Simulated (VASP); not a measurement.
AlP (zinc blende): the PBEsol gap over mesh and path against the volume, with the cell scaled uniformly; PBEsol's own equilibrium is at 20.472 Å³/atom. VASP (PAW), 400 eV cut-off, 9×9×9 Γ-centred mesh, Gaussian smearing of 0.050 eV, potentials Al P.  Fit the value as a straight line in ln V.

```json
[
 {"V (Å³/atom)": "18.015", "PBEsol gap over mesh and path (eV)": "1.172"},
 {"V (Å³/atom)": "18.63", "PBEsol gap over mesh and path (eV)": "1.251"},
 {"V (Å³/atom)": "19.244", "PBEsol gap over mesh and path (eV)": "1.324"},
 {"V (Å³/atom)": "19.858", "PBEsol gap over mesh and path (eV)": "1.390"},
 {"V (Å³/atom)": "20.472", "PBEsol gap over mesh and path (eV)": "1.451"},
 {"V (Å³/atom)": "21.086", "PBEsol gap over mesh and path (eV)": "1.506"}
]
```

Task: Fit the rows as the text says and predict the value at 21.7.

Result: The slope against ln V is 2.12 eV, the volume deformation potential of this gap. The line misses the rows by up to 0.007 and gives 1.574 at 21.7. The run gave 1.558, -0.016 from the line.

Left out are failed runs and those whose mesh is unfit for this quantity.

The compound is AlP in the zinc blende structure.
